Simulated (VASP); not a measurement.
# A VASP study of B3Ru7 (r2SCAN): structure first, properties next

Aim: relax B3Ru7, then compute properties on the relaxed cell. The steps: full relaxation (r2SCAN), single point with fields (r2SCAN), bands along the symmetry lines (r2SCAN), density of states (r2SCAN), electric field gradients (r2SCAN), volume scan with r2SCAN, fit for r2SCAN and ionic relaxation at fixed cell (r2SCAN), changed input. The start is a cell from a database of measured crystal structures.

Method: r2SCAN; plane waves and PAW (B, Ru_pv), in VASP 6.6.1.

### Step 1. The starting structure

Before any relaxation, the start is as follows. The structure is hexagonal, space group P6_3mc (No. 186). The conventional cell has a = 7.467 Å, b = 7.467 Å, c = 4.710 Å, α = 90.00°, β = 90.00°, γ = 120.00°. Nearest to B lie 6 Ru at 2.15 to 2.20 Å. Ru has 3 B at 2.20 Å nearest. Nearest to Ru lie 2 B at 2.15 Å. Ru has 3 B at 2.15 to 2.16 Å nearest. Farther neighbours are not listed.

### Step 2. Full relaxation (r2SCAN)

The start need not lie at this functional's minimum. ISIF = 3 frees volume, shape and positions, and EDIFFG sets the threshold on forces and stress at which the search stops. r2SCAN adds the kinetic-energy density, costs more than a GGA and is run with LASPH.

INCAR

```
SYSTEM = B3Ru7
PREC = Accurate
ENCUT = 420
EDIFF = 1E-06
NELM = 100
ISMEAR = 1
SIGMA = 0.2
LREAL = .FALSE.
ALGO = Normal
METAGGA = R2SCAN
LASPH = .TRUE.
NBANDS = 132
LORBIT = 11
LWAVE = .FALSE.
LCHARG = .FALSE.
KPAR = 4
NCORE = 2
IBRION = 2
NSW = 60
ISIF = 3
EDIFFG = -0.01
```

POSCAR

```
B3Ru7
1.0
    7.4670000000      0.0000000000      0.0000000000
   -3.7335000000      6.4666116901      0.0000000000
    0.0000000000      0.0000000000      4.7100000000
B Ru
6 14
Direct
    0.8130000000      0.1870000000      0.3300000000
    0.6260000000      0.8130000000      0.8300000000
    0.8130000000      0.6260000000      0.3300000000
    0.1870000000      0.8130000000      0.8300000000
    0.3740000000      0.1870000000      0.3300000000
    0.1870000000      0.3740000000      0.8300000000
    0.3333333333      0.6666666667      0.0680000000
    0.6666666667      0.3333333333      0.5680000000
    0.5437000000      0.4563000000      0.0680000000
    0.0874000000      0.5437000000      0.5680000000
    0.5437000000      0.0874000000      0.0680000000
    0.4563000000      0.5437000000      0.5680000000
    0.9126000000      0.4563000000      0.0680000000
    0.4563000000      0.9126000000      0.5680000000
    0.1219000000      0.8781000000      0.2500000000
    0.2438000000      0.1219000000      0.7500000000
    0.1219000000      0.2438000000      0.2500000000
    0.8781000000      0.1219000000      0.7500000000
    0.7562000000      0.8781000000      0.2500000000
    0.8781000000      0.7562000000      0.7500000000
```

KPOINTS

```
Automatic mesh
0
Gamma
3 3 4
0 0 0
```

The projector-augmented-wave data sets are B and Ru_pv (PBE family, release 64).

Started as:

```
$ mpirun -np 8 vasp_std
```

What it wrote:

```text
[banner, memory and clock lines left out]
running    8 mpi-ranks, on    1 nodes
 distrk:  each k-point on    2 cores,    4 groups
 distr:  one band on    2 cores,    1 groups

 POSCAR found type information on POSCAR B Ru
 POSCAR found :  2 types and      20 ions
|                                                                             |
|               ----> ADVICE to this user running VASP <----                  |
|                                                                             |
|     You have a (more or less) 'large supercell' and for larger cells it     |
|     might be more efficient to use real-space projection operators.         |
|     Therefore, try LREAL= Auto in the INCAR file.                           |
|     Mind: For very accurate calculation, you might also keep the            |
|     reciprocal projection scheme (i.e. LREAL=.FALSE.).                      |
|                                                                             |

|                                                                             |
|               ----> ADVICE to this user running VASP <----                  |
|                                                                             |
|     You enforced a specific xc type in the INCAR file but a different       |
|     [... a line on the potential file left out ...]
|     I HOPE YOU KNOW WHAT YOU ARE DOING!                                     |
|                                                                             |

 LDA part: xc-table for (None), standard interpolation
 POSCAR, INCAR and KPOINTS ok, starting setup
 FFT: planning ... GRIDC
 FFT: planning ... GRID_SOFT
 FFT: planning ... GRID
 WAVECAR not read
 entering main loop
       N       E                     dE             d eps       ncg     rms          rms(c)
DAV:   1     0.226979493254E+04    0.22698E+04   -0.11336E+05  2448   0.156E+03
DAV:   2    -0.353119178135E+03   -0.26229E+04   -0.25338E+04  2476   0.532E+02
DAV:   3    -0.483432625561E+03   -0.13031E+03   -0.12364E+03  2748   0.116E+02
DAV:   4    -0.487113335090E+03   -0.36807E+01   -0.36426E+01  2720   0.169E+01
DAV:   5    -0.487231231846E+03   -0.11790E+00   -0.11785E+00  3184   0.259E+00    0.770E+01
DAV:   6    -0.402626554924E+03    0.84605E+02   -0.15894E+02  2512   0.488E+01    0.751E+00
DAV:   7    -0.402792668112E+03   -0.16611E+00   -0.68761E+00  2536   0.103E+01    0.729E+00
DAV:   8    -0.402977498663E+03   -0.18483E+00   -0.13889E+00  2692   0.827E+00    0.680E+00
DAV:   9    -0.402781675259E+03    0.19582E+00   -0.86894E-01  2708   0.470E+00    0.191E+00
DAV:  10    -0.402779024802E+03    0.26505E-02   -0.15007E-01  2604   0.235E+00    0.144E+00
DAV:  11    -0.402759098096E+03    0.19927E-01   -0.64151E-02  2588   0.155E+00    0.327E-01
DAV:  12    -0.402761261769E+03   -0.21637E-02   -0.60557E-03  2560   0.303E-01    0.169E-01
DAV:  13    -0.402761383412E+03   -0.12164E-03   -0.94132E-04  2592   0.120E-01    0.505E-02
DAV:  14    -0.402761348734E+03    0.34678E-04   -0.12525E-04  2664   0.494E-02    0.136E-02
DAV:  15    -0.402761347789E+03    0.94440E-06   -0.15815E-05  2860   0.137E-02    0.765E-03
DAV:  16    -0.402761347279E+03    0.51040E-06   -0.86155E-07  1384   0.371E-03
   1 F= -.40276135E+03 E0= -.40275792E+03  d E =-.402761E+03
 curvature:   0.00 expect dE= 0.000E+00 dE for cont linesearch  0.000E+00
 trial: gam= 0.00000 g(F)=  0.865E-01 g(S)=  0.219E-01 ort = 0.000E+00 (trialstep = 0.100E+01)
 search vector abs. value=  0.108E+00
 bond charge predicted
       N       E                     dE             d eps       ncg     rms          rms(c)
DAV:   1    -0.402851878871E+03   -0.90531E-01   -0.21699E+01  2376   0.280E+01    0.368E+00
DAV:   2    -0.402831757330E+03    0.20122E-01   -0.16867E+00  2452   0.595E+00    0.147E+00
DAV:   3    -0.402864161636E+03   -0.32404E-01   -0.29328E-01  2684   0.374E+00    0.208E+00
DAV:   4    -0.402805525970E+03    0.58636E-01   -0.15311E-01  2708   0.243E+00    0.429E-01
DAV:   5    -0.402807768390E+03   -0.22424E-02   -0.19064E-02  2692   0.571E-01    0.304E-01
DAV:   6    -0.402807219879E+03    0.54851E-03   -0.40390E-03  2796   0.427E-01    0.168E-01
DAV:   7    -0.402807203982E+03    0.15898E-04   -0.62018E-04  2916   0.120E-01    0.112E-01
DAV:   8    -0.402807296556E+03   -0.92574E-04   -0.16782E-04  2744   0.521E-02    0.189E-02
DAV:   9    -0.402807297127E+03   -0.57075E-06   -0.29457E-05  3124   0.173E-02    0.118E-02
DAV:  10    -0.402807294271E+03    0.28553E-05   -0.19903E-06  1664   0.503E-03    0.421E-03
DAV:  11    -0.402807292735E+03    0.15367E-05   -0.32336E-07  1260   0.221E-03    0.985E-04
DAV:  12    -0.402807292623E+03    0.11208E-06   -0.10138E-07  1252   0.114E-03
   2 F= -.40280729E+03 E0= -.40280225E+03  d E =-.459453E-01
[... from here on, the cycles between the ionic steps are left out ...]
   3 F= -.40280856E+03 E0= -.40280374E+03  d E =-.472137E-01
   4 F= -.40281026E+03 E0= -.40280510E+03  d E =-.169486E-02
   5 F= -.40281861E+03 E0= -.40281364E+03  d E =-.100533E-01
   6 F= -.40282521E+03 E0= -.40282027E+03  d E =-.659574E-02
   7 F= -.40282528E+03 E0= -.40282034E+03  d E =-.666498E-02
   8 F= -.40282534E+03 E0= -.40282039E+03  d E =-.672265E-02
   9 F= -.40282708E+03 E0= -.40282238E+03  d E =-.174073E-02
  10 F= -.40282738E+03 E0= -.40282282E+03  d E =-.204800E-02
  11 F= -.40282731E+03 E0= -.40282285E+03  d E =0.757524E-04
  12 F= -.40282755E+03 E0= -.40282304E+03  d E =-.166881E-03
 curvature:  -0.30 expect dE=-0.734E-04 dE for cont linesearch -0.741E-07
 trial: gam= 0.38402 g(F)=  0.129E-03 g(S)=  0.118E-03 ort =-0.152E-04 (trialstep = 0.902E+00)
 search vector abs. value=  0.373E-03
 bond charge predicted
       N       E                     dE             d eps       ncg     rms          rms(c)
DAV:   1    -0.402826829765E+03    0.72267E-03   -0.10550E-01  2544   0.225E+00    0.146E-01
DAV:   2    -0.402827664153E+03   -0.83439E-03   -0.92486E-03  2384   0.421E-01    0.501E-02
DAV:   3    -0.402827693832E+03   -0.29678E-04   -0.34785E-04  2768   0.104E-01    0.592E-02
DAV:   4    -0.402827655844E+03    0.37988E-04   -0.14422E-04  2660   0.813E-02    0.213E-02
DAV:   5    -0.402827657760E+03   -0.19167E-05   -0.26739E-05  2612   0.277E-02    0.173E-02
DAV:   6    -0.402827655089E+03    0.26716E-05   -0.10830E-05  2364   0.240E-02    0.723E-03
DAV:   7    -0.402827655164E+03   -0.75393E-07   -0.18464E-06  1348   0.674E-03
  13 F= -.40282766E+03 E0= -.40282322E+03  d E =-.103364E-03
 trial-energy change:   -0.000103  1 .order   -0.000107   -0.000217    0.000003
 step:   0.8896(harm=  0.8896)  dis= 0.00119  next Energy=  -402.827659 (dE=-0.107E-03)
 reached required accuracy - stopping structural energy minimisation
```

It took 11 min on 8 MPI ranks of Intel Xeon Platinum 8559C (Emerald Rapids), shared host; peak memory 2.1 GiB.

Lines that name or quote the potential files are left out of all logs, and their timing lines are given in words.

From OUTCAR (step 2):

```text
ion  position               nearest neighbor table
   1  0.813  0.187  0.330-  18 2.15  11 2.15  13 2.15  17 2.16  19 2.16   8 2.20  14 2.66  10 2.66

  LATTYP: Found a hexagonal cell.
 ALAT       =     7.4670000000
 C/A-ratio  =     0.6307754118

 Subroutine GETGRP returns: Found 12 space group operations
 (whereof  6 operations were pure point group operations)

The static configuration has the point symmetry C_3v.
 The point group associated with its full space group is C_6v.

 Found      9 irreducible k-points:

   k-points           NKPTS =      9   k-points in BZ     NKDIM =      9   number of bands    NBANDS=    132

   dimension x,y,z NGX =    50 NGY =   50 NGZ =   32
   dimension x,y,z NGXF=   100 NGYF=  100 NGZF=   64

   ENCUT  =  420.0 eV  30.87 Ry    5.56 a.u.  12.48 12.48  7.87*2*pi/ulx,y,z

   NELECT =     214.0000    total number of electrons

 k-points in reciprocal lattice and weights: Automatic mesh
   0.00000000  0.00000000  0.00000000       0.028
   0.33333333  0.00000000  0.00000000       0.167
   0.33333333  0.33333333  0.00000000       0.056
   0.00000000  0.00000000  0.25000000       0.056
   0.33333333  0.00000000  0.25000000       0.333
   0.33333333  0.33333333  0.25000000       0.111
   0.00000000  0.00000000  0.50000000       0.028
   0.33333333  0.00000000  0.50000000       0.167
   0.33333333  0.33333333  0.50000000       0.056

 average (electrostatic) potential at core
       1 -21.9398       2 -21.9398       3 -21.9398       4 -21.9398       5 -21.9398
       6 -21.9398       7 -72.9915       8 -72.9915       9 -73.0526      10 -73.0526
      11 -73.0526      12 -73.0526      13 -73.0526      14 -73.0526      15 -72.9318
      16 -72.9318      17 -72.9318      18 -72.9318      19 -72.9318      20 -72.9318

 E-fermi :  12.1220

 k-point     1 :       0.0000    0.0000    0.0000
  band No.  band energies     occupation
    ...
    102      11.0956      2.00000
    103      11.4367      2.00001
    104      11.5023      2.00011
    105      11.5023      2.00011
    106      11.5713      2.00069
    107      12.3389     -0.06363
    108      12.4173     -0.05737
    109      12.4173     -0.05736
    110      12.4594     -0.03823
    111      12.5485     -0.01017
    ...

 k-point     2 :       0.3333    0.0000    0.0000
  band No.  band energies     occupation
    ...
    104      11.5526      2.00043
    105      11.7815      2.03688
    106      11.8307      2.05910
    107      12.0250      1.72316
    108      12.0654      1.45794
    109      12.4055     -0.06223
    110      12.4508     -0.04210
    111      12.4593     -0.03828
    112      12.5480     -0.01027
    113      12.6006     -0.00368
    ...

 k-point     3 :       0.3333    0.3333    0.0000
  band No.  band energies     occupation
    ...
    102      11.0398      2.00000
    103      11.5952      2.00125
    104      11.5952      2.00125
    105      11.7095      2.01300
    106      11.9531      2.00103
    107      12.2144      0.30279
    108      12.2144      0.30278
    109      12.4512     -0.04192
    110      12.5264     -0.01487
    111      12.5264     -0.01487
    ...

  Total       -0.0004727     -0.0004727      0.0585309      0.0000000      0.0000000     -0.0000000
  in kB       -0.0033336     -0.0033336      0.4127684      0.0000000      0.0000000     -0.0000000
  external PRESSURE =       0.1353670 kB  Pullay stress =       0.0000000 kB

  energy-cutoff  :      420.00
  volume of cell :      227.19
      direct lattice vectors                 reciprocal lattice vectors
     7.467478948 -0.000000000 -0.000000000     0.133914003  0.077315286  0.000000000
    -3.733739474  6.467026471  0.000000000     0.000000000  0.154630572  0.000000000
    -0.000000000 -0.000000000  4.704471410     0.000000000 -0.000000000  0.212563732

 POSITION                                       TOTAL-FORCE (eV/Angst)
 -----------------------------------------------------------------------------------
      5.34922      1.22298      1.56339         0.001232     -0.000711      0.000235
      1.61548      5.24405      3.91563         0.001232      0.000711      0.000235
      3.73374      4.02107      1.56339         0.000000      0.001422      0.000235
     -1.61548      5.24405      3.91563        -0.001232      0.000711      0.000235
      2.11826      1.22298      1.56339        -0.001232     -0.000711      0.000235
     -0.00000      2.44595      3.91563         0.000000     -0.001422      0.000235
     -0.00000      4.31135      0.33899         0.000000      0.000000     -0.006598
      3.73374      2.15568      2.69122         0.000000      0.000000     -0.006598
      2.35055      2.95426      0.32989        -0.001124      0.000649      0.000960
     -1.38319      3.51276      2.68213        -0.001124     -0.000649      0.000960
      3.73374      0.55850      0.32989         0.000000     -0.001298      0.000960
      1.38319      3.51276      2.68213         0.001124     -0.000649      0.000960
      5.11693      2.95426      0.32989         0.001124      0.000649      0.000960
     -0.00000      5.90852      2.68213         0.000000      0.001298      0.000960
     -2.36501      5.67679      1.14885         0.000845     -0.000488      0.001005
      1.36873      0.79023      3.50109         0.000845      0.000488      0.001005
     -0.00000      1.58047      1.14885         0.000000      0.000976      0.001005
      6.09875      0.79023      3.50109        -0.000845      0.000488      0.001005
      2.36501      5.67679      1.14885        -0.000845     -0.000488      0.001005
      3.73374      4.88656      3.50109         0.000000     -0.000976      0.001005
 -----------------------------------------------------------------------------------
    total drift:                                0.000001      0.000002     -0.002014

  FREE ENERGIE OF THE ION-ELECTRON SYSTEM (eV)
  ---------------------------------------------------
  free  energy   TOTEN  =      -402.8276551642 eV

  energy  without entropy=     -402.8143372531  energy(sigma->0) =     -402.82321586

 reached required accuracy - stopping structural energy minimisation

 total charge
# of ion       s       p       d       tot
------------------------------------------
    1        0.731   1.129   0.000   1.859
    2        0.731   1.129   0.000   1.859
    3        0.731   1.129   0.000   1.859
    4        0.731   1.129   0.000   1.859
    5        0.731   1.129   0.000   1.859
    6        0.731   1.129   0.000   1.859
    7        0.371   6.331   6.037  12.739
    8        0.371   6.331   6.037  12.739
    9        0.374   6.328   6.031  12.734
   10        0.374   6.328   6.031  12.734
   11        0.374   6.328   6.031  12.734
   12        0.374   6.328   6.031  12.734
   13        0.374   6.328   6.031  12.734
   14        0.374   6.328   6.031  12.734
   15        0.361   6.322   6.038  12.721
   16        0.361   6.322   6.038  12.721
   17        0.361   6.322   6.038  12.721
   18        0.361   6.322   6.038  12.721
   19        0.361   6.322   6.038  12.721
   20        0.361   6.322   6.038  12.721
--------------------------------------------------
tot          9.542  95.334  84.487 189.362

[... 3 further parts left out ...]
```

CONTCAR:

```
B3Ru7
   1.00000000000000
     7.4674789481181181   -0.0000000000000000   -0.0000000000000000
    -3.7337394740590590    6.4670264713373902    0.0000000000000000
    -0.0000000000000000   -0.0000000000000000    4.7044714096074989
  B               Ru
     6    14
Direct
     0.8108905490657409    0.1891094509342591    0.3323208039253813
     0.6217810981314749    0.8108905490657408    0.8323208039253813
     0.8108905490657408    0.6217810981314749    0.3323208039253813
     0.1891094509342590    0.8108905490657408    0.8323208039253813
     0.3782189018685252    0.1891094509342591    0.3323208039253813
     0.1891094509342591    0.3782189018685252    0.8323208039253813
     0.3333333332999970    0.6666666667000030    0.0720559846579981
     0.6666666667000030    0.3333333332999970    0.5720559846579980
     0.5431807101693166    0.4568192898306835    0.0701229319576009
     0.0863614203386331    0.5431807101693166    0.5701229319576009
     0.5431807101693166    0.0863614203386331    0.0701229319576009
     0.4568192898306834    0.5431807101693166    0.5701229319576009
     0.9136385796613669    0.4568192898306835    0.0701229319576009
     0.4568192898306835    0.9136385796613670    0.5701229319576009
     0.1221944503972744    0.8778055496027255    0.2442042692310139
     0.2443889007945559    0.1221944503972744    0.7442042692310139
     0.1221944503972744    0.2443889007945559    0.2442042692310139
     0.8778055496027255    0.1221944503972744    0.7442042692310139
     0.7556110992054442    0.8778055496027255    0.2442042692310139
     0.8778055496027255    0.7556110992054442    0.7442042692310139
```

The k-mesh is coarse for a metal. The PAW data sets were made with PBE, which is usual practice but a small mismatch for other functionals. The run keeps the 12 symmetry operations of its start, so it cannot find a distortion of lower symmetry.

The steps of the relaxation:

| step | energy less that of the first step (eV) | largest force (eV/Å) | pressure (GPa) | volume (Å³) |
| --- | --- | --- | --- | --- |
| 1 | 0.0000 | 0.4146 | -0.61 | 227.43 |
| 2 | -0.0459 | 0.1810 | 1.66 | 226.01 |
| 3 | -0.0472 | 0.1530 | 1.33 | 226.20 |
| 4 | -0.0489 | 0.1059 | -2.20 | 228.70 |
| 5 | -0.0573 | 0.1180 | -0.55 | 227.50 |
| 6 | -0.0639 | 0.0764 | -0.02 | 227.17 |
| 7 | -0.0639 | 0.0668 | 0.12 | 227.09 |
| 8 | -0.0640 | 0.0698 | 0.09 | 227.11 |
| 9 | -0.0657 | 0.0281 | -0.08 | 227.22 |
| 10 | -0.0660 | 0.0285 | -0.17 | 227.29 |
| 11 | -0.0660 | 0.0086 | 0.38 | 226.93 |
| 12 | -0.0662 | 0.0196 | 0.09 | 227.12 |
| 13 | -0.0663 | 0.0066 | 0.01 | 227.19 |

| conventional cell, symmetrised | before | after | change |
| --- | --- | --- | --- |
| a (Å) | 7.467 | 7.467 | +0.0 % |
| b (Å) | 7.467 | 7.467 | +0.0 % |
| c (Å) | 4.710 | 4.704 | -0.1 % |
| volume (Å³/atom) | 11.37 | 11.36 | -0.1 % |

The atoms that moved most (Å, as changes of fractional coordinates times the final cell):

| atom | dx | dy | dz | length |
| --- | --- | --- | --- | --- |
| B2 | -0.024 | -0.014 | 0.011 | 0.029 |
| B5 | 0.024 | 0.014 | 0.011 | 0.029 |
| B1 | -0.024 | 0.014 | 0.011 | 0.029 |
| B4 | 0.024 | -0.014 | 0.011 | 0.029 |
| B3 | 0.000 | -0.027 | 0.011 | 0.029 |
| B6 | 0.000 | 0.027 | 0.011 | 0.029 |
| Ru19 | -0.003 | -0.002 | -0.027 | 0.028 |
| Ru16 | 0.003 | 0.002 | -0.027 | 0.028 |

The relaxed structure:

```xyz
20
Lattice="7.4675 0.0000 0.0000 -3.7337 6.4670 0.0000 0.0000 0.0000 4.7045" Properties=species:S:1:pos:R:3 pbc="T T T"
B     5.3492    1.2230    1.5634
B     1.6155    5.2441    3.9156
B     3.7337    4.0211    1.5634
B    -1.6155    5.2441    3.9156
B     2.1183    1.2230    1.5634
B     0.0000    2.4460    3.9156
Ru    0.0000    4.3114    0.3390
Ru    3.7337    2.1557    2.6912
Ru    2.3505    2.9543    0.3299
Ru   -1.3832    3.5128    2.6821
Ru    3.7337    0.5585    0.3299
Ru    1.3832    3.5128    2.6821
Ru    5.1169    2.9543    0.3299
Ru    0.0000    5.9085    2.6821
Ru   -2.3650    5.6768    1.1489
Ru    1.3687    0.7902    3.5011
Ru    0.0000    1.5805    1.1489
Ru    6.0988    0.7902    3.5011
Ru    2.3650    5.6768    1.1489
Ru    3.7337    4.8866    3.5011
```

Numbers from this step:

```yaml
electrons: 214
bands: 132
irreducible_k_points: 9
symmetry_operations: 12
free_energy_toten: -402.8277 eV
energy_at_zero_smearing: -402.8232 eV
fermi_energy: 12.12 eV
pressure: 0.01354 GPa
metallic: yes
scf_cycles_over_all_ionic_steps: 118
```

It ends with a largest force of 0.007 eV/Å and a pressure of 0.01 GPa. The volume lies -0.1 % from that of the database's start, which holds the thermal and zero-point expansion of its experiment.

(Continued in part 2 of 8.)

[Lines on the potential files, build, host, timing and source positions are cut from VASP's logs without a mark.]

[Logs are printed without paths, hosts, clocks, repeated set-up lines and the standing remarks that a program may print on its own settings, such as how far it seeks lower states.]

[Hosts, paths, dates, database ids (printed as entryN), source tags and the programs' standing remarks are cut or masked in the printed files.]

[A measured line is paired with the nearest computed mode of its activity, which favours agreement.]

[In band tables of VASP the shares of atoms and orbitals are scaled to a sum of 1 inside the atoms' spheres.]
